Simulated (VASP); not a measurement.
# CoNi2Te2 (a cell with a defect) in VASP: density of states with PBE

Aim: the density of states of CoNi2Te2 (a cell with a defect) with PBE.

All numbers are computed with VASP 6.6.1; they aren't measurements. Logs are shortened: lines on timing, memory, paths and dates and some standing lists are left out, and cuts for length are marked.

**1. The structure**

The cell holds a defect, 5 atoms: a = 4.200 Å, b = 4.195 Å, c = 5.655 Å, α = 90.53°, β = 89.90°, γ = 60.21°.

The cell was built by a generator and needn't be a form met in nature.

**2. Density of states, PBE**

File POSCAR:

```
CoNi2Te2
1.0
    2.1076650000      3.6326080000      0.0036400000
   -2.1027840000      3.6297900000     -0.0193160000
    0.0310600000     -0.0122460000      5.6548880000
Ni Te Co
2 2 1
Direct
    0.0019670000      0.9724170000      0.0089740000
    0.0034820000      0.0127070000      0.4807200000
    0.3455280000      0.3497180000      0.2313250000
    0.6448150000      0.6816750000      0.7556470000
    0.6565510000      0.6226450000      0.3089430000
```

File INCAR.step1:

```
PREC = Accurate ; ENCUT = 520
EDIFF = 1E-6 ; ISMEAR = -1
SIGMA = 0.1 ; LREAL = F
LASPH = T ; NELM = 100
ALGO = Normal ; ISIF = 2
LWAVE = F ; LCHARG = T
LMAXMIX = 4 ; GGA = PE
NBANDS = 28
```

File KPOINTS.step1:

```
Automatic mesh
0
Gamma
  5 5 3
  0 0.5 0.5
```

File INCAR.step2:

```
PREC = Accurate ; ENCUT = 520
EDIFF = 1E-6 ; ISMEAR = -5
SIGMA = 0.1 ; LREAL = F
LASPH = T ; NELM = 100
ALGO = Normal ; ISIF = 2
LWAVE = F ; LCHARG = F
LMAXMIX = 4 ; GGA = PE
LORBIT = 11 ; NEDOS = 1001
ICHARG = 11
```

File KPOINTS.step2:

```
Automatic mesh
0
Gamma
  8 8 5
```

Potentials or basis: VASP PAW PBE potentials, release 64 (Ni, Te, Co).

Launch:

```sh
$ cat potpaw_PBE.64/Ni/POTCAR potpaw_PBE.64/Te/POTCAR potpaw_PBE.64/Co/POTCAR > POTCAR
$ cp INCAR.step1 INCAR
$ cp KPOINTS.step1 KPOINTS
$ mpirun -np 1 vasp_std > vasp.out
$ cp INCAR.step2 INCAR
$ cp KPOINTS.step2 KPOINTS
$ mpirun -np 1 vasp_std > vasp.out
```

OUTCAR:

```text
PREC = Accurate
   ENCUT = 520
   EDIFF = 1E-6
   ISMEAR = -5
   LREAL = F
   LASPH = T
   NELM = 100
   ISIF = 2
   GGA = PE
   LORBIT = 11
   ICHARG = 11

 ion  position               nearest neighbor table
   1  0.002  0.972  0.009-   3 2.61   2 2.67   3 2.70   4 2.74   4 2.75   5 2.90   3 2.90   5 2.94
                             4 2.97   2 2.99   5 3.05
   2  0.003  0.013  0.481-   5 2.44   5 2.58   1 2.67   3 2.78   3 2.79   4 2.82   5 2.84   3 2.85
                             4 2.88   4 2.95   1 2.99
   3  0.346  0.350  0.231-   5 2.17   5 2.56   1 2.61   5 2.70   1 2.70   2 2.78   2 2.79   2 2.85
                             1 2.90   4 3.54   4 3.61
   4  0.645  0.682  0.756-   5 2.53   1 2.74   1 2.75   2 2.82   2 2.88   2 2.95   1 2.97   5 3.14
                             3 3.54   3 3.61
   5  0.657  0.623  0.309-   3 2.17   2 2.44   4 2.53   3 2.56   2 2.58   3 2.70   2 2.84   1 2.90
                             1 2.94   1 3.05   4 3.14

  LATTYP: Found a triclinic cell.
 ALAT       =     4.2105125223
 B/A-ratio  =     0.9974497123
 C/A-ratio  =     1.3430637075
 COS(alpha) =     0.0017500434
 COS(beta)  =     0.0109429382
 COS(gamma) =     0.5024279917

  Lattice vectors:

 A1 = (   4.2104490000,   0.0028180000,   0.0229560000)
 A2 = (   2.1076650000,   3.6326080000,   0.0036400000)
 A3 = (   0.0310600000,  -0.0122460000,   5.6548880000)

Analysis of symmetry for initial positions (statically):
=====================================================================
 Subroutine PRICEL returns:
 Original cell was already a primitive cell.

 Routine SETGRP: Setting up the symmetry group for a
 triclinic supercell.

 Subroutine GETGRP returns: Found  1 space group operations
 (whereof  1 operations were pure point group operations)
 out of a pool of  2 trial point group operations.

The static configuration has the point symmetry C_1 .

Analysis of symmetry for dynamics (positions and initial velocities):
=====================================================================
 Subroutine PRICEL returns:
 Original cell was already a primitive cell.

 Routine SETGRP: Setting up the symmetry group for a
 triclinic supercell.

 Subroutine GETGRP returns: Found  1 space group operations
 (whereof  1 operations were pure point group operations)
 out of a pool of  2 trial point group operations.

The dynamic configuration has the point symmetry C_1 .

 Subroutine INISYM returns: Found  1 space group operations
 (whereof  1 operations are pure point group operations),
 and found     1 'primitive' translations

----------------------------------------------------------------------------------------

                                     Primitive cell

  volume of cell :      86.4544

  direct lattice vectors                    reciprocal lattice vectors
     2.107665000  3.632608000  0.003640000     0.237417797  0.137533827 -0.001006202
    -2.102784000  3.629790000 -0.019316000    -0.237605371  0.137858720  0.001603611
     0.031060000 -0.012246000  5.654888000    -0.000964438  0.000382369  0.176844287

  length of vectors
     4.199774504  4.194931359  5.654986559     0.274378892  0.274706954  0.176847330

  position of ions in fractional coordinates (direct lattice)
     0.001967000  0.972417000  0.008974000
     0.003482000  0.012707000  0.480720000
     0.345528000  0.349718000  0.231325000
     0.644815000  0.681675000  0.755647000
     0.656551000  0.622645000  0.308943000

  ion indices of the primitive-cell ions
   primitive index   ion index
                 1           1
                 2           2
                 3           3
                 4           4
                 5           5

----------------------------------------------------------------------------------------

 KPOINTS: Automatic mesh

Automatic generation of k-mesh.
 Grid dimensions read from file:
 generate k-points for:    8    8    5

 Generating k-lattice:

  Cartesian coordinates                     Fractional coordinates (reciprocal lattice)
     0.029677225  0.017191728 -0.000125775     0.125000000  0.000000000 -0.000000000
    -0.029700671  0.017232340  0.000200451     0.000000000  0.125000000  0.000000000
    -0.000192888  0.000076474  0.035368857    -0.000000000  0.000000000  0.200000000

  Length of vectors
     0.034297362  0.034338369  0.035369466

  Shift w.r.t. Gamma in fractional coordinates (k-lattice)
     0.000000000  0.000000000  0.000000000

 TETIRR: Found    960 inequivalent tetrahedra from     1920

 Subroutine IBZKPT returns following result:
 ===========================================

 Found    162 irreducible k-points:

 Following reciprocal coordinates:
            Coordinates               Weight
  0.000000  0.000000  0.000000      1.000000
  0.125000 -0.000000  0.000000      2.000000
  0.250000 -0.000000  0.000000      2.000000
  0.375000 -0.000000  0.000000      2.000000
  0.500000 -0.000000  0.000000      1.000000
 -0.000000  0.125000 -0.000000      2.000000
[... 16 lines left out ...]
  0.125000  0.375000 -0.000000      2.000000
  0.250000  0.375000 -0.000000      2.000000
 [... further k-points ...]
   k-points           NKPTS =    162   k-points in BZ     NKDIM =    162   number of bands    NBANDS=     24
   number of dos      NEDOS =   1001   number of ions     NIONS =      5
   total plane-waves  NPLWV =  43008
   dimension x,y,z NGX =    32 NGY =   32 NGZ =   42
   dimension x,y,z NGXF=    64 NGYF=   64 NGZF=   84
   ions per type =               2   2   1
   NGX,Y,Z   is equivalent  to a cutoff of  12.67, 12.68, 12.35 a.u.
   NGXF,Y,Z  is equivalent  to a cutoff of  25.33, 25.36, 24.69 a.u.
 SYSTEM =  unknown system
   PREC   = accura    normal or accurate (medium, high low for compatibility)
   ISTART =      0    job   : 0-new  1-cont  2-samecut
   ICHARG =     11    charge: 1-file 2-atom 10-const
   ISPIN  =      1    spin polarized calculation?
   LNONCOLLINEAR =      F non collinear calculations
   LSORBIT =      F    spin-orbit coupling
   LASPH  =      T    aspherical Exc in radial PAW
   ENCUT  =  520.0 eV  38.22 Ry    6.18 a.u.   7.81  7.80 10.51*2*pi/ulx,y,z
   NELM   =    100;   NELMIN=  2; NELMDL=  0     # of ELM steps
   EDIFF  = 0.1E-05   stopping-criterion for ELM
   LREAL  =      F    real-space projection
   EDIFFG = 0.1E-04   stopping-criterion for IOM
   NSW    =      0    number of steps for IOM
   IBRION =     -1    ionic relax: 0-MD 1-quasi-New 2-CG
   NFREE  =      0    steps in history (QN), initial steepest desc. (CG)
   ISIF   =      2    stress and relaxation
   ISYM   =      2    0-nonsym 1-usesym 2-fastsym
   POTIM  = 0.5000    time-step for ionic-motion
   TEBEG  =    0.0;   TEEND  =   0.0 temperature during run
   PSTRESS=    0.0 pullay stress
   NELECT =      41.0000    total number of electrons
   NUPDOWN=      -1.0000    fix difference up-down
   EMIN   =  10.00;   EMAX   =-10.00  energy-range for DOS
   EFERMI =   0.00;   METHOD = LEGACY
   ISMEAR =    -5;   SIGMA  =   0.10  broadening in eV -4-tet -1-fermi 0-gaus
   EFERMI_NEDOS =   21; number of points for ismear=-14 and -15
   IALGO  =     38    algorithm
   IMIX   =      4    mixing-type and parameters
     AMIX     =   0.40;   BMIX     =  1.00
     AMIX_MAG =   1.60;   BMIX_MAG =  1.00
  volume/ion in A,a.u.               =      17.29       116.68
  Fermi-wavevector in a.u.,A,eV,Ry     =   1.276655  2.412529 22.175444  1.629849
  Thomas-Fermi vector in A             =   2.409299
   LORBIT       =     11    0 simple, 1 ext, 2 COOP (PROOUT), +10 PAW based schemes
   GGA     = PE    functional components
   LHFCALC =     F    Hartree Fock is set to
   AEXX    =    0.0000 exact exchange contribution
   IVDW    =     0    specifies the selected vdW correction
   LEPSILON=     F    determine dielectric tensor
   LRPA    =     F    only Hartree local field effects (RPA)
 non-spin polarized calculation
 Fermi weights with tetrahedron method with Bloechl corrections
  energy-cutoff  :      520.00
  volume of cell :       86.45
 maximum number of plane-waves:      2349

 number of electron      41.0000008 magnetization

 Free energy of the ion-electron system (eV)
  ---------------------------------------------------
  ext. energy  EPLUGINS =         0.00000000
  ---------------------------------------------------
  free energy    TOTEN  =       -23.25525352 eV

  energy without entropy =      -23.25525352  energy(sigma->0) =      -23.25525352

 E-fermi :   9.2226     XC(G=0): -11.3613

 val. band max:        9.2796367260   @ k =  -0.0000   0.0000   0.2000
 cond. band min:       9.2122080132   @ k =  -0.1250  -0.1250   0.2000
 fundamental gap:     -0.0674287128
 Fermi energy:         9.2225657389

 k-point     1 :       0.0000    0.0000    0.0000
  band No.  band energies     occupation
      1      -4.7084      2.00000
      2      -2.1730      2.00000
      3       2.5838      2.00000
      4       4.3463      2.00000
      5       4.4656      2.00000
      6       6.4225      2.00000
[... 16 lines left out ...]
     23      10.8572      0.00000
     24      11.2101      0.00000

 k-point     2 :       0.1250   -0.0000    0.0000
  band No.  band energies     occupation
      1      -4.5777      2.00000
      2      -2.1562      2.00000
      3       2.7433      2.00000
      4       4.1038      2.00000
      5       4.4540      2.00000
      6       5.9309      2.00000
[... 16 lines left out ...]
     23      10.6786      0.00000
     24      11.7778      0.00000

 k-point     3 :       0.2500   -0.0000    0.0000
  band No.  band energies     occupation
      1      -4.2146      2.00000
      2      -2.1404      2.00000
      3       3.1828      2.00000
      4       3.3505      2.00000
      5       4.4673      2.00000
      6       5.2474      2.00000
[... 16 lines left out ...]
     23      10.7344      0.00000
     24      11.7994      0.00000

 k-point     4 :       0.3750   -0.0000    0.0000
  band No.  band energies     occupation
      1      -3.7343      2.00000
      2      -2.2044      2.00000
      3       2.4529      2.00000
      4       3.8931      2.00000
      5       4.4888      2.00000
      6       4.9206      2.00000
[... 16 lines left out ...]
     23      10.7926      0.00000
     24      11.6478      0.00000

 k-point     5 :       0.5000   -0.0000    0.0000
  band No.  band energies     occupation
      1      -3.4591      2.00000
      2      -2.2951      2.00000
      3       2.0897      2.00000
      4       4.3882      2.00000
      5       4.5484      2.00000
      6       4.8073      2.00000
[... 451 lines left out ...]
 k-point    22 :      -0.0000    0.3750   -0.0000
  band No.  band energies     occupation
      1      -3.7256      2.00000
      2      -2.2737      2.00000
      3       2.5711      2.00000
      4       3.9393      2.00000
      5       4.4879      2.00000
      6       4.9833      2.00000
[... 16 lines left out ...]
     23      10.8280      0.00000
     24      11.6485      0.00000

 k-point    23 :       0.1250    0.3750   -0.0000
  band No.  band energies     occupation
      1      -3.8795      2.00000
      2      -2.2258      2.00000
      3       3.0070      2.00000
      4       3.6512      2.00000
      5       4.1400      2.00000
      6       5.1084      2.00000
[... 16 lines left out ...]
     23      10.0787      0.00000
     24      12.3343      0.00000

 k-point    24 :       0.2500    0.3750   -0.0000
  band No.  band energies     occupation
      1      -3.8541      2.00000
      2      -2.2382      2.00000
      3       3.1248      2.00000
      4       3.6436      2.00000
      5       4.0683      2.00000
      6       5.0639      2.00000
[... 16 lines left out ...]
     23      10.0593      0.00000
     24      12.4189      0.00000

 [... further k-points ...]

------------------------ aborting loop because EDIFF is reached ----------------------------------------

  FORCE on cell =-STRESS in cart. coord.  units (eV):
  Direction    XX          YY          ZZ          XY          YZ          ZX
  --------------------------------------------------------------------------------------
  -------------------------------------------------------------------------------------
  Total       -0.3758097      6.6038536      0.2487049      0.0729501      1.1099260      0.5660559
  in kB       -6.9645224    122.3829130      4.6090098      1.3519152     20.5691980     10.4901733
  external PRESSURE =      40.0091335 kB  Pullay stress =       0.0000000 kB

 VOLUME and BASIS-vectors are now :
 -----------------------------------------------------------------------------
  energy-cutoff  :      520.00
  volume of cell :       86.45
      direct lattice vectors                 reciprocal lattice vectors
     2.107665000  3.632608000  0.003640000     0.237417797  0.137533827 -0.001006202
    -2.102784000  3.629790000 -0.019316000    -0.237605371  0.137858720  0.001603611
     0.031060000 -0.012246000  5.654888000    -0.000964438  0.000382369  0.176844287

 POSITION                                       TOTAL-FORCE (eV/Angst)
 -----------------------------------------------------------------------------------
     -2.04036      3.53670      0.03197        -0.128361      0.103796     -0.334675
     -0.00445      0.05289      2.71818         0.299166     -0.236864      0.801304
      0.00006      2.52174      1.30262         0.075118     -4.276401     -0.423531
     -0.05089      4.80744      4.26228         0.160263      0.099956     -0.473064
      0.08410      4.64128      1.73740        -0.406185      4.309513      0.429967
 -----------------------------------------------------------------------------------
    total drift:                                0.001195     -0.006980      0.003355

  FREE ENERGIE OF THE ION-ELECTRON SYSTEM (eV)
  ---------------------------------------------------
  free  energy   TOTEN  =       -23.2552535190 eV

  energy  without entropy=      -23.2552535190  energy(sigma->0) =      -23.25525352

 total charge

# of ion       s       p       d       tot
------------------------------------------
    1        0.352   0.326   8.480   9.158
    2        0.366   0.338   8.460   9.163
    3        1.352   1.929   0.164   3.445
    4        1.398   1.815   0.078   3.292
    5        0.418   0.470   7.608   8.496
--------------------------------------------------
tot          3.886   4.878  24.791  33.554
```

It took 3.9 min on 1 thread of Intel Xeon Platinum 8488C (Sapphire Rapids), shared host; peak memory 0.47 GiB.

Results:

| Item | Value |
| --- | --- |
| Valence electrons inside the program's atomic spheres | Ni 9.16; Te 3.44, 3.29; Co 8.50 |

Levels at points of the mesh, in eV from the Fermi level:
| k point | band 18 | band 19 | band 20 | band 21 | band 22 | band 23 | band 24 |
| --- | --- | --- | --- | --- | --- | --- | --- |
| (0.00, 0.00, 0.00) | -0.23 | 0.12 | 0.19 | 0.52 | 1.24 | 1.63 | 1.99 |
| (0.50, 0.00, 0.00) | -0.77 | -0.62 | -0.43 | -0.24 | 0.67 | 1.59 | 2.38 |
| (0.00, 0.50, 0.00) | -0.75 | -0.62 | -0.39 | -0.20 | 0.71 | 1.62 | 2.36 |
| (0.50, 0.50, 0.00) | -0.88 | -0.73 | -0.62 | -0.28 | 0.40 | 1.43 | 2.59 |

States per cell in windows of 0.5 eV (zero at the Fermi level; states under -8 eV left out):
| from (eV) | total | Ni1_d | Ni2_d | Co5_d | Te3_p | Te4_p | Co5_p |
| --- | --- | --- | --- | --- | --- | --- | --- |
| -8.0 | 0.00 | 0.00 | 0.00 | 0.00 | 0.00 | 0.00 | 0.00 |
| -7.5 | 0.30 | 0.00 | 0.00 | 0.01 | 0.06 | 0.02 | 0.01 |
| -7.0 | 0.97 | 0.02 | 0.01 | 0.03 | 0.20 | 0.05 | 0.03 |
| -6.5 | 0.74 | 0.02 | 0.02 | 0.04 | 0.14 | 0.07 | 0.02 |
| -6.0 | 1.21 | 0.03 | 0.03 | 0.08 | 0.20 | 0.13 | 0.03 |
| -5.5 | 1.12 | 0.04 | 0.04 | 0.10 | 0.24 | 0.09 | 0.03 |
| -5.0 | 1.73 | 0.11 | 0.09 | 0.23 | 0.46 | 0.07 | 0.07 |
| -4.5 | 1.32 | 0.07 | 0.07 | 0.16 | 0.09 | 0.28 | 0.03 |
| -4.0 | 1.48 | 0.14 | 0.11 | 0.22 | 0.09 | 0.30 | 0.02 |
| -3.5 | 2.04 | 0.30 | 0.26 | 0.26 | 0.11 | 0.37 | 0.02 |
| -3.0 | 1.32 | 0.24 | 0.24 | 0.19 | 0.08 | 0.14 | 0.01 |
| -2.5 | 4.46 | 0.92 | 1.32 | 1.33 | 0.05 | 0.05 | 0.06 |
| -2.0 | 4.74 | 1.82 | 1.15 | 1.08 | 0.03 | 0.05 | 0.02 |
| -1.5 | 5.26 | 2.43 | 1.34 | 0.92 | 0.03 | 0.04 | 0.02 |
| -1.0 | 5.96 | 1.39 | 2.53 | 1.42 | 0.04 | 0.05 | 0.01 |
| -0.5 | 4.36 | 0.92 | 1.21 | 1.48 | 0.08 | 0.12 | 0.02 |
| 0.0 | 1.78 | 0.30 | 0.36 | 0.50 | 0.08 | 0.15 | 0.02 |
| 0.5 | 1.50 | 0.25 | 0.23 | 0.36 | 0.14 | 0.14 | 0.03 |
| 1.0 | 1.47 | 0.18 | 0.18 | 0.35 | 0.18 | 0.18 | 0.03 |
| 1.5 | 0.32 | 0.04 | 0.03 | 0.08 | 0.04 | 0.04 | 0.01 |
| 2.0 | 0.23 | 0.01 | 0.01 | 0.03 | 0.01 | 0.01 | 0.01 |
| 2.5 | 1.27 | 0.08 | 0.07 | 0.12 | 0.06 | 0.04 | 0.06 |
| 3.0 | 0.42 | 0.02 | 0.02 | 0.04 | 0.02 | 0.02 | 0.02 |
| 3.5 | 0.08 | 0.00 | 0.00 | 0.01 | 0.00 | 0.01 | 0.00 |

Caveat: the k mesh is coarse (spacing up to 0.37 Å⁻¹), so the values aren't converged; tetrahedron occupations give inexact forces and stress in metals.
